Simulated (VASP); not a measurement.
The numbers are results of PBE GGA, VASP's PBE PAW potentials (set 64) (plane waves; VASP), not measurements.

VASP input:

POSCAR:
```
Sn
1
    0.0000000000     3.2665100000     3.2526990000
    3.2590530000     0.0000000000     3.2526990000
    3.2590530000     3.2665100000     0.0000000000
Sn
2
Direct
  0.0000000000   0.0000000000   0.0000000000
  0.2366050000   0.2633950000   0.2633950000
```

**INCAR**
```
ALGO  =  Normal
EDIFF  =  1E-6
ENCUT  =  400
GGA  =  PE
ISIF  =  2
ISMEAR  =  0
KGAMMA  =  T
KSPACING  =  0.16
LASPH  =  T
LCHARG  =  F
LMAXMIX  =  4
LREAL  =  F
LWAVE  =  F
NELM  =  100
PREC  =  Accurate
SIGMA  =  0.05
SYSTEM  =  Sn
```

POTCAR, in this order: Sn_d (PBE.64 set). Program: vasp_std.

The run wrote:

**OSZICAR**
```
       N       E                     dE             d eps       ncg     rms          rms(c)
DAV:   1     0.192848961924E+03    0.19285E+03   -0.13291E+04 13204   0.190E+03
DAV:   2     0.104616078898E+02   -0.18239E+03   -0.18025E+03 13194   0.401E+02
DAV:   3    -0.712556634136E+01   -0.17587E+02   -0.17465E+02 14734   0.138E+02
DAV:   4    -0.766705193257E+01   -0.54149E+00   -0.54101E+00 14848   0.268E+01
DAV:   5    -0.768793581172E+01   -0.20884E-01   -0.20883E-01 17778   0.476E+00    0.319E+00
DAV:   6    -0.764733691632E+01    0.40599E-01   -0.29209E-02 15878   0.239E+00    0.187E+00
DAV:   7    -0.762763040592E+01    0.19707E-01   -0.50499E-02 13838   0.256E+00    0.170E-01
DAV:   8    -0.762938537643E+01   -0.17550E-02   -0.55112E-03 14202   0.963E-01    0.598E-02
DAV:   9    -0.762979510632E+01   -0.40973E-03   -0.60285E-04 16174   0.163E-01    0.169E-02
DAV:  10    -0.762980618722E+01   -0.11081E-04   -0.35357E-05 15736   0.612E-02    0.588E-03
DAV:  11    -0.762981049784E+01   -0.43106E-05   -0.82961E-06 10624   0.208E-02    0.187E-03
DAV:  12    -0.762981061079E+01   -0.11295E-06   -0.26128E-07  8560   0.747E-03
   1 F= -.76298106E+01 E0= -.76297392E+01  d E =-.142737E-03
```

File OUTCAR:
```
------------------------ aborting loop because EDIFF is reached ----------------------------------------
  FORCE on cell =-STRESS in cart. coord.  units (eV):
  Direction    XX          YY          ZZ          XY          YZ          ZX
  --------------------------------------------------------------------------------------
  Total        1.1041328      1.1405298      1.1938362      0.0000000     -0.8286245      0.0000000
  in kB       25.5436288     26.3856571     27.6188775      0.0000000    -19.1698645      0.0000000
  external PRESSURE =      26.5160545 kB  Pullay stress =       0.0000000 kB
  volume of cell :       69.25
      direct lattice vectors                 reciprocal lattice vectors
     0.000000000  3.266510000  3.252699000    -0.153418800  0.153068566  0.153718497
     3.259053000  0.000000000  3.252699000     0.153418800 -0.153068566  0.153718497
     3.259053000  3.266510000  0.000000000     0.153418800  0.153068566 -0.153718497
 POSITION                                       TOTAL-FORCE (eV/Angst)
 -----------------------------------------------------------------------------------
      0.00000      0.00000      0.00000         0.667457     -0.000000      0.000000
      1.71684      1.63325      1.62635        -0.667457      0.000000      0.000000
 -----------------------------------------------------------------------------------
    total drift:                                0.000053     -0.000001     -0.000001
  FREE ENERGIE OF THE ION-ELECTRON SYSTEM (eV)
  ---------------------------------------------------
  free  energy   TOTEN  =        -7.6298106108 eV

  energy  without entropy=       -7.6296678741  energy(sigma->0) =       -7.62973924
```
(Selected blocks of OUTCAR.)

The compound is Sn in the diamond structure, grey tin, stable below 13 °C. The cell was not relaxed at this level, atoms are displaced from their ideal sites. The run is one of a series of settings (KGAMMA = .TRUE., KSPACING = 0.16, KPOINTS file removed against the base run), some of them coarse on purpose.
